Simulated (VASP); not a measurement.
OSZICAR of a VASP run on HgSe (atoms displaced from the F-43m structure):

**OSZICAR**
```
       N       E                     dE             d eps       ncg     rms          rms(c)
DAV:   1     0.790844932359E+02    0.79084E+02   -0.65026E+03  7096   0.790E+02
DAV:   2    -0.149325162950E+01   -0.80578E+02   -0.77466E+02  7970   0.233E+02
DAV:   3    -0.418171386222E+01   -0.26885E+01   -0.26805E+01  7770   0.437E+01
DAV:   4    -0.419286906885E+01   -0.11155E-01   -0.11154E-01  7635   0.281E+00
DAV:   5    -0.419293023354E+01   -0.61165E-04   -0.61162E-04  7845   0.194E-01    0.977E+00
DAV:   6    -0.388919845486E+01    0.30373E+00   -0.61293E-01  9705   0.122E+01    0.727E+00
DAV:   7    -0.387447056954E+01    0.14728E-01   -0.15492E-01  7255   0.331E+00    0.286E+00
DAV:   8    -0.387305321072E+01    0.14174E-02   -0.21583E-02  7140   0.214E+00    0.266E-01
DAV:   9    -0.387284936092E+01    0.20385E-03   -0.24073E-03  7950   0.780E-01    0.121E-01
DAV:  10    -0.387285050839E+01   -0.11475E-05   -0.19306E-04  7185   0.209E-01    0.325E-02
DAV:  11    -0.387286503944E+01   -0.14531E-04   -0.44876E-05  7005   0.738E-02    0.138E-02
DAV:  12    -0.387286346025E+01    0.15792E-05   -0.12496E-05  8230   0.573E-02    0.525E-03
DAV:  13    -0.387286365147E+01   -0.19122E-06   -0.10792E-06  4879   0.102E-02
   1 F= -.38728637E+01 E0= -.38727978E+01  d E =-.131674E-03
```

### Question
Which electronic solver shows in the log?

### Answer
It is blocked Davidson (ALGO = Normal, or the opening steps of other solvers). The INCAR had ALGO = Normal.

### Question
Can the final energy be trusted as converged?

### Answer
The run converged. It stopped with EDIFF = 1E-6, NELM = 100 (PBE GGA, plane waves, VASP's PBE PAW potentials (set 64)).

The structure is a typed HgSe crystal (F-43m). The cell was not relaxed at this level, atoms are displaced from their ideal sites.
